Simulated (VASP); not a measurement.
# BaCaTe2 (R-3m) in VASP: G0W0 quasiparticle levels with PBE

Aim: the G0W0 quasiparticle levels of BaCaTe2 with PBE.

All numbers are computed with VASP 6.6.1; they aren't measurements. Logs are shortened: lines on timing, memory, paths and dates and some standing lists are left out, and cuts for length are marked.

**1. The cell of the first run**

The structure is trigonal, space group R-3m (No. 166). The conventional cell has a = 4.748 Å, b = 4.748 Å, c = 23.337 Å, α = 90.00°, β = 90.00°, γ = 120.00°. Ca (site symmetry -3m) has 6 Te at 3.25 Å within 4.3 Å. Ba (site symmetry -3m) has 6 Te at 3.48 Å and 6 Ba at 4.75 Å and 6 Ca at 4.76 Å within 4.8 Å. Within 4.5 Å of Te (site symmetry 3m) lie 3 Ca at 3.25 Å and 3 Ba at 3.48 Å and 3 Te at 4.44 Å.

**2. G0W0 quasiparticle levels, PBE**

Input file POSCAR:

```
BaCaTe2
1.0
    2.3738739046      1.3705567378      7.7790776214
   -2.3738739046      1.3705567378      7.7790776214
    0.0000000000     -2.7411134757      7.7790776214
Ca Ba Te
1 1 2
Direct
    1.0000000000      0.0000000000      0.0000000000
    0.5000000000      0.5000000000      0.5000000000
    0.2584844463      0.2584844463      0.2584844463
    0.7415155537      0.7415155537      0.7415155537
```

Input file INCAR.step1:

```
SYSTEM = BaCaTe2
ALGO     = Normal         ! electronic algorithm
EDIFF    = 1E-8           ! SCF threshold, eV
ENCUT    = 500            ! plane-wave cutoff, eV
GGA      = PE             ! functional
ISMEAR   = 0              ! smearing method
LASPH    = .TRUE.         ! aspherical terms in the spheres
LCHARG   = .FALSE.        ! write CHGCAR
LREAL    = .FALSE.        ! projectors in reciprocal space
LWAVE    = .TRUE.         ! write WAVECAR
NELM     = 100            ! most SCF steps
PREC     = Accurate       ! precision mode
SIGMA    = 0.01           ! smearing width, eV
```

Input file INCAR.step2:

```
SYSTEM = BaCaTe2
ALGO     = Exact          ! electronic algorithm
EDIFF    = 1E-8           ! SCF threshold, eV
ENCUT    = 500            ! plane-wave cutoff, eV
GGA      = PE             ! functional
ISMEAR   = 0              ! smearing method
ISTART   = 1            
LASPH    = .TRUE.         ! aspherical terms in the spheres
LCHARG   = .FALSE.        ! write CHGCAR
LOPTICS  = .TRUE.         ! frequency-dependent dielectric function
LREAL    = .FALSE.        ! projectors in reciprocal space
LWAVE    = .TRUE.         ! write WAVECAR
NBANDS   = 262            ! bands
NELM     = 1              ! most SCF steps
PREC     = Accurate       ! precision mode
SIGMA    = 0.01           ! smearing width, eV
```

Input file INCAR.step3:

```
SYSTEM = BaCaTe2
ALGO     = EVGW0          ! electronic algorithm
EDIFF    = 1E-8           ! SCF threshold, eV
ENCUT    = 500            ! plane-wave cutoff, eV
ENCUTGW  = 80.0           ! cutoff of the response function
GGA      = PE             ! functional
ISMEAR   = 0              ! smearing method
ISTART   = 1            
LASPH    = .TRUE.         ! aspherical terms in the spheres
LCHARG   = .FALSE.        ! write CHGCAR
LREAL    = .FALSE.        ! projectors in reciprocal space
LWAVE    = .FALSE.        ! write WAVECAR
NBANDS   = 262            ! bands
NBANDSGW = 24           
NELMGW   = 1            
NOMEGA   = 48             ! frequency points
PREC     = Accurate       ! precision mode
PRECFOCK = Fast         
SIGMA    = 0.01           ! smearing width, eV
```

Input file KPOINTS:

```
k-points
0
G
  4 4 4
  0 0 0
```

Potentials or basis: VASP PAW PBE potentials, release 64 (Ca_sv_GW, Ba_sv_GW, Te_GW).

Run with:

```sh
$ cat potpaw_PBE.64/Ca_sv_GW/POTCAR potpaw_PBE.64/Ba_sv_GW/POTCAR potpaw_PBE.64/Te_GW/POTCAR > POTCAR
$ cp INCAR.step1 INCAR
$ mpirun -np 1 vasp_std > vasp.out
$ cp INCAR.step2 INCAR
$ mpirun -np 1 vasp_std > vasp.out
$ cp INCAR.step3 INCAR
$ mpirun -np 1 vasp_std > vasp.out
```

OUTCAR:

```text
SYSTEM = BaCaTe2
   EDIFF = 1E-8
   ENCUT = 500
   ENCUTGW = 80.0
   GGA = PE
   ISMEAR = 0
   ISTART = 1
   LASPH = .TRUE.
   LREAL = .FALSE.
   NELMGW = 1
   PREC = Accurate
   PRECFOCK = Fast

 ion  position               nearest neighbor table
   1  0.000  0.000  0.000-   4 3.25   3 3.25   4 3.25   4 3.25   3 3.25   3 3.25
   2  0.500  0.500  0.500-
   3  0.258  0.258  0.258-   1 3.25   1 3.25   1 3.25
   4  0.742  0.742  0.742-   1 3.25   1 3.25   1 3.25

  LATTYP: Found a trigonal (rhomboedric) cell.
 ALAT       =     8.2478937752
 COS(alpha) =     0.8343241641

  Lattice vectors:

 A1 = (   2.3738739046,   1.3705567378,   7.7790776214)
 A2 = (  -2.3738739046,   1.3705567378,   7.7790776214)
 A3 = (   0.0000000000,  -2.7411134757,   7.7790776214)

Analysis of symmetry for initial positions (statically):
=====================================================================
 Subroutine PRICEL returns:
 Original cell was already a primitive cell.

 Routine SETGRP: Setting up the symmetry group for a
 trigonal (rhombohedral) supercell.

 Subroutine GETGRP returns: Found 12 space group operations
 (whereof 12 operations were pure point group operations)
 out of a pool of 12 trial point group operations.

The static configuration has the point symmetry D_3d.

Analysis of symmetry for dynamics (positions and initial velocities):
=====================================================================
 Subroutine PRICEL returns:
 Original cell was already a primitive cell.

 Routine SETGRP: Setting up the symmetry group for a
 trigonal (rhombohedral) supercell.

 Subroutine GETGRP returns: Found 12 space group operations
 (whereof 12 operations were pure point group operations)
 out of a pool of 12 trial point group operations.

The dynamic configuration has the point symmetry D_3d.

 Subroutine INISYM returns: Found 12 space group operations
 (whereof 12 operations are pure point group operations),
 and found     1 'primitive' translations

----------------------------------------------------------------------------------------

                                     Primitive cell

  volume of cell :     151.8567

  direct lattice vectors                    reciprocal lattice vectors
     2.373873905  1.370556738  7.779077621     0.210626183  0.121605084  0.042849982
    -2.373873905  1.370556738  7.779077621    -0.210626183  0.121605084  0.042849982
     0.000000000 -2.741113476  7.779077621     0.000000000 -0.243210167  0.042849982

  length of vectors
     8.247893775  8.247893775  8.247893775     0.246956082  0.246956082  0.246956082

  position of ions in fractional coordinates (direct lattice)
     0.000000000  0.000000000  0.000000000
     0.500000000  0.500000000  0.500000000
     0.258484446  0.258484446  0.258484446
     0.741515554  0.741515554  0.741515554

  ion indices of the primitive-cell ions
   primitive index   ion index
                 1           1
                 2           2
                 3           3
                 4           4

----------------------------------------------------------------------------------------

 KPOINTS: k-points

Automatic generation of k-mesh.
 Grid dimensions read from file:
 generate k-points for:    4    4    4

 Generating k-lattice:

  Cartesian coordinates                     Fractional coordinates (reciprocal lattice)
     0.052656546  0.030401271  0.010712495     0.250000000  0.000000000 -0.000000000
    -0.052656546  0.030401271  0.010712495     0.000000000  0.250000000 -0.000000000
     0.000000000 -0.060802542  0.010712495     0.000000000  0.000000000  0.250000000

  Length of vectors
     0.061739020  0.061739020  0.061739020

  Shift w.r.t. Gamma in fractional coordinates (k-lattice)
     0.000000000  0.000000000  0.000000000

 Subroutine IBZKPT returns following result:
 ===========================================

 Found     13 irreducible k-points:

 Following reciprocal coordinates:
            Coordinates               Weight
  0.000000  0.000000  0.000000      1.000000
  0.250000  0.000000  0.000000      6.000000
  0.500000  0.000000  0.000000      3.000000
  0.250000  0.250000  0.000000      6.000000
  0.500000  0.250000  0.000000     12.000000
 -0.250000  0.250000  0.000000      6.000000
  0.500000  0.500000  0.000000      3.000000
  0.250000  0.250000  0.250000      2.000000
  0.500000  0.250000  0.250000      6.000000
 -0.250000  0.250000  0.250000      6.000000
  0.500000  0.500000  0.250000      6.000000
 -0.250000  0.500000  0.250000      6.000000
  0.500000  0.500000  0.500000      1.000000
   k-points           NKPTS =     13   k-points in BZ     NKDIM =     64   number of bands    NBANDS=    262
   number of dos      NEDOS =    301   number of ions     NIONS =      4
   total plane-waves  NPLWV = 216000
   dimension x,y,z NGX =    60 NGY =   60 NGZ =   60
   dimension x,y,z NGXF=   120 NGYF=  120 NGZF=  120
   ions per type =               1   1   2
   NGX,Y,Z   is equivalent  to a cutoff of  12.09, 12.09, 12.09 a.u.
   NGXF,Y,Z  is equivalent  to a cutoff of  24.19, 24.19, 24.19 a.u.
 SYSTEM =  BaCaTe2
   PREC   = accura    normal or accurate (medium, high low for compatibility)
   ISTART =      1    job   : 0-new  1-cont  2-samecut
   ICHARG =      0    charge: 1-file 2-atom 10-const
   ISPIN  =      1    spin polarized calculation?
   LNONCOLLINEAR =      F non collinear calculations
   LSORBIT =      F    spin-orbit coupling
   LASPH  =      T    aspherical Exc in radial PAW
   ENCUT  =  500.0 eV  36.75 Ry    6.06 a.u.  15.04 15.04 15.04*2*pi/ulx,y,z
   NELM   =     60;   NELMIN=  2; NELMDL=  0     # of ELM steps
   EDIFF  = 0.1E-07   stopping-criterion for ELM
   LREAL  =      F    real-space projection
   EDIFFG = 0.1E-06   stopping-criterion for IOM
   NSW    =      0    number of steps for IOM
   IBRION =     -1    ionic relax: 0-MD 1-quasi-New 2-CG
   NFREE  =      0    steps in history (QN), initial steepest desc. (CG)
   ISIF   =      0    stress and relaxation
   ISYM   =      3    0-nonsym 1-usesym 2-fastsym
   POTIM  = 0.5000    time-step for ionic-motion
   TEBEG  =    0.0;   TEEND  =   0.0 temperature during run
   PSTRESS=    0.0 pullay stress
   NELECT =      32.0000    total number of electrons
   NUPDOWN=      -1.0000    fix difference up-down
   EMIN   =  10.00;   EMAX   =-10.00  energy-range for DOS
   EFERMI =   0.00;   METHOD = LEGACY
   ISMEAR =     0;   SIGMA  =   0.01  broadening in eV -4-tet -1-fermi 0-gaus
   EFERMI_NEDOS =   21; number of points for ismear=-14 and -15
   IALGO  =     38    algorithm
   IMIX   =      4    mixing-type and parameters
     AMIX     =   0.40;   BMIX     =  1.00
     AMIX_MAG =   1.60;   BMIX_MAG =  1.00
  volume/ion in A,a.u.               =      37.96       256.19
  Fermi-wavevector in a.u.,A,eV,Ry     =   0.974197  1.840966 12.912744  0.949060
  Thomas-Fermi vector in A             =   2.104637
   LORBIT       =      0    0 simple, 1 ext, 2 COOP (PROOUT), +10 PAW based schemes
   GGA     = PE    functional components
   LHFCALC =     T    Hartree Fock is set to
   PRECFOCK=fast      Normal, Fast or Accurate (Low or Medium for compatibility)
   ENCUT4O =  -1.0   cutoff for four orbital integrals eV
   NKREDX  =     1    reduce k-point grid by
   NKREDY  =     1    reduce k-point grid by
   NKREDZ  =     1    reduce k-point grid by
   AEXX    =    1.0000 exact exchange contribution
   HFSCREEN=    0.0000 screening length (either q_TF or 0.3 A-1)
   HFSCREENC=   0.0000 screening length for correlation (either q_TF or 0.3 A-1)
   ENCUTFOCK=  -1.0 apply spherical cutoff to Coloumb kernel
   IVDW    =     0    specifies the selected vdW correction
   LEPSILON=     F    determine dielectric tensor
   LRPA    =     F    only Hartree local field effects (RPA)
   LRPAFORCE           =     F    calculate RPA forces
   ENCUTGW             =  80.0    cutoff for response function in eV
   ENCUTGWSOFT         =  64.0    soft cutoff for Coulomb kernel in GW response function in eV
   ENCUTLF             =  -1.0    cutoff for local field effects
   NELMGW              =     1    number of iterations in solving QP/BSE equation
   NELMHF              =     1    number of iterations in the inner HF iteration
   NKREDLFX            =     1    NKREDLFY  =   1   NKREDLFZ  =   1
 non-spin polarized calculation
 Gauss-broadening in eV      SIGMA  =   0.01
  energy-cutoff  :      500.00
  volume of cell :      151.86
 maximum number of plane-waves:      3869
  NGX = 32; NGY = 32; NGZ = 32
   NGX = 31   NGY = 31   NGZ = 31
 maximum number of plane-waves:       255
 NGX is ok and might be reduce to    28

 QP shifts <psi_nk| G(iteration)W_0 |psi_nk>: iteration 1
 for sc-GW calculations column KS-energies equals QP-energies in previous step
 and V_xc(KS)=  KS-energies - (<T + V_ion + V_H > + <T+V_H+V_ion>^1  + <V_x>^1)

 k-point   1 :       0.0000    0.0000    0.0000
  band No.  KS-energies  QP-energies   sigma(KS)   V_xc(KS)     V^pw_x(r,r')   Z            occupation Imag(sigma)

      1     -36.6244     -38.2782     -23.6058     -20.7381     -34.4431       0.5767       2.0000       1.0784
      2     -23.1721     -23.5972     -15.8833     -15.1856     -24.3913       0.6094       2.0000       1.4665
      3     -17.6354     -19.1964     -22.2447     -19.8950     -27.8069       0.6643       2.0000       0.4980
      4     -17.6083     -19.1961     -22.2659     -19.9267     -27.8319       0.6788       2.0000       0.4814
      5     -17.6083     -19.1961     -22.2659     -19.9267     -27.8319       0.6788       2.0000       0.4814
      6      -8.5971      -9.6745     -14.8878     -13.3958     -18.7783       0.7221       2.0000       0.5289
[... 16 lines left out ...]
     23       7.6952       7.9858      -7.0390      -7.4092      -3.5377       0.7851       0.0000      -0.2190
     24       8.5995       9.9121     -10.1085     -11.8851      -5.3810       0.7388       0.0000      -0.3497

 k-point   2 :       0.2500    0.0000    0.0000
  band No.  KS-energies  QP-energies   sigma(KS)   V_xc(KS)     V^pw_x(r,r')   Z            occupation Imag(sigma)

      1     -36.6240     -38.2788     -23.6053     -20.7388     -34.4433       0.5773       2.0000       1.0795
      2     -23.1647     -23.5891     -15.8892     -15.1946     -24.3954       0.6110       2.0000       1.4671
      3     -17.6331     -19.2027     -22.2515     -19.9013     -27.8117       0.6679       2.0000       0.4913
      4     -17.6178     -19.1864     -22.2489     -19.9037     -27.8220       0.6689       2.0000       0.4942
      5     -17.6104     -19.1921     -22.2634     -19.9221     -27.8309       0.6756       2.0000       0.4828
      6      -8.5331      -9.6287     -15.0174     -13.5112     -18.8045       0.7273       2.0000       0.4853
[... 16 lines left out ...]
     23       8.1938       9.3139      -9.6307     -11.1160      -5.4173       0.7541       0.0000      -0.2756
     24       8.4805       9.4586      -9.1684     -10.4672      -4.7428       0.7531       0.0000      -0.3132
[... 278 lines left out ...]
     23       8.9321       9.9567      -9.7296     -11.0845      -5.5715       0.7563       0.0000      -0.2778
     24       8.9961       9.9517      -9.1607     -10.4197      -4.9683       0.7590       0.0000      -0.2890

 k-point  13 :       0.5000    0.5000    0.5000
  band No.  KS-energies  QP-energies   sigma(KS)   V_xc(KS)     V^pw_x(r,r')   Z            occupation Imag(sigma)

      1     -36.6244     -38.2740     -23.6059     -20.7382     -34.4432       0.5752       2.0000       1.0784
      2     -23.1721     -23.5963     -15.8833     -15.1856     -24.3913       0.6080       2.0000       1.4666
      3     -17.6354     -19.1955     -22.2451     -19.8955     -27.8072       0.6640       2.0000       0.4979
      4     -17.6083     -19.1951     -22.2659     -19.9267     -27.8318       0.6783       2.0000       0.4814
      5     -17.6083     -19.1951     -22.2659     -19.9267     -27.8318       0.6783       2.0000       0.4814
      6      -8.6152      -9.6858     -14.8222     -13.3330     -18.7551       0.7189       2.0000       0.5499
[... 16 lines left out ...]
     23       8.4300       8.8633      -8.0804      -8.6396      -4.3989       0.7749       0.0000      -0.2574
     24       8.5678       9.2050      -9.0285      -9.8532      -5.2933       0.7726       0.0000      -0.2405
```

It took 2 h on 1 thread of Intel Xeon Platinum 8259CL at 2.50GHz (Skylake/Cascade Lake), shared host; peak memory 4.4 GiB.

Results:

| Property | Result |
| --- | --- |
| Quasiparticle gap | 2.51 eV |
| Least direct quasiparticle gap | 3.30 eV |
| Band gap of the starting levels on the mesh | 1.48 eV |
| Least direct gap of the starting levels on the mesh | 2.17 eV |

Caveat: the k points lie up to 0.39 Å⁻¹ apart; bands, screening cutoff and mesh are small and nothing is extrapolated, so the quasiparticle values aren't converged; spin-orbit coupling is left out, which moves the levels of the heavy elements.
